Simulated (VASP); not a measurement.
VASP ran on this input.

**INCAR**
```
ALGO = Normal
EDIFF = 1E-6
EDIFFG = -0.01
ENCUT = 400
IBRION = 2
ISIF = 3
ISMEAR = 1
LASPH = .TRUE.
LCHARG = .FALSE.
LMAXMIX = 4
LREAL = .FALSE.
LWAVE = .FALSE.
NELM = 100
NSW = 60
PREC = Accurate
SIGMA = 0.1
SYSTEM = Ru
```

File KPOINTS:
```
Regular mesh
0
gamma
 15 15 15
```

### POSCAR
```
Ru
1
    0.0000000000     1.8733956595     1.8733956595
    1.8733956595     0.0000000000     1.8733956595
    1.8733956595     1.8733956595     0.0000000000
Ru
1
Direct
  1.0000000000   0.0000000000   0.0000000000
```

POTCAR, in this order: Ru_pv (LDA.64 set). Program: vasp_std.

Problem. Translate this LDA calculation to Quantum ESPRESSO's pw.x.

Solution. One equivalent input (not run):
```
&CONTROL
  calculation = 'vc-relax'
  pseudo_dir = './pseudo'
  outdir = './out'
  tprnfor = .true.
  tstress = .true.
  nstep = 60
  forc_conv_thr = 0.00039
/
&SYSTEM
  ibrav = 0
  nat = 1
  ntyp = 1
  ecutwfc = 88
  occupations = 'smearing'
  smearing = 'methfessel-paxton'
  degauss = 0.00735
  input_dft = 'pz'
/
&ELECTRONS
  conv_thr = 7.3e-08
  electron_maxstep = 100
/
&IONS
/
&CELL
/
ATOMIC_SPECIES
  Ru 101.070 Ru.upf
CELL_PARAMETERS angstrom
     0.0000000    1.8733957    1.8733957
     1.8733957    0.0000000    1.8733957
     1.8733957    1.8733957    0.0000000
ATOMIC_POSITIONS crystal
  Ru   1.0000000  0.0000000  0.0000000
K_POINTS automatic
  15 15 15 0 0 0
```
The two are equivalent in intent, not identical: the potentials are each code's own (VASP's PAW set, PseudoDojo norm-conserving files in pw.x), so ENCUT and ecutwfc are chosen apart and not converted; conv_thr bounds pw.x's estimated SCF error, while EDIFF bounds the energy change between steps; forc_conv_thr acts on force components and is met together with etot_conv_thr.

The structure comes from a computed database's Ru entry (Fm-3m); how it stands against other phases isn't given here. This run relaxes it. Symmetry was kept, so distortions that lower it aren't found. The start is the result of an earlier pass.
